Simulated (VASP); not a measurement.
GaN (zinc blende) is relaxed at rising pressure, each step from the one before. Symmetry mostly holds the structure type, and other phases were not tried. The mesh follows the cell, and a change of mesh leaves a small step in the series.

```
CELL_PARAMETERS angstrom
      0.00000     2.24767     2.24767
      2.24767     0.00000     2.24767
      2.24767     2.24767     0.00000
ATOMIC_POSITIONS crystal
  Ga 0.00000 0.00000 0.00000
  N  0.25000 0.25000 0.25000
```

Level of theory: PBEsol GGA, VASP's PBE PAW potentials (set 64) (plane waves; VASP). Settings: 620 eV cut-off, 10×10×10 Γ-centred mesh, Gaussian smearing of 0.050 eV, potentials Ga_d N.

| P (GPa) | V (Å³/atom) | H − H(0) (eV/atom) | space group | gap on the mesh (eV) | k-mesh |
|---|---|---|---|---|---|
| 0 | 11.36 | 0.000 | F-43m | 1.73 | 10×10×10 |
| 5 | 11.08 | 0.350 | F-43m | 1.89 | 10×10×10 |
| 10 | … | … | F-43m | 2.05 | 10×10×10 |
| 20 | 10.41 | 1.355 | F-43m | 2.29 | 10×10×10 |
| 30 | … | … | F-43m | 2.51 | 11×11×11 |
| 45 | 9.61 | 2.914 | F-43m | 2.79 | 11×11×11 |

**Question.** Some entries are withheld; supply them.

**Answer.** 
- 10, V (Å³/atom): 10.81
- 10, H − H(0) (eV/atom): 0.692
- 30, V (Å³/atom): 10.06
- 30, H − H(0) (eV/atom): 1.993

Pressures at which the relaxation failed are left out.

The compound is GaN in the zinc blende structure, a metastable form; wurtzite is the usual one.
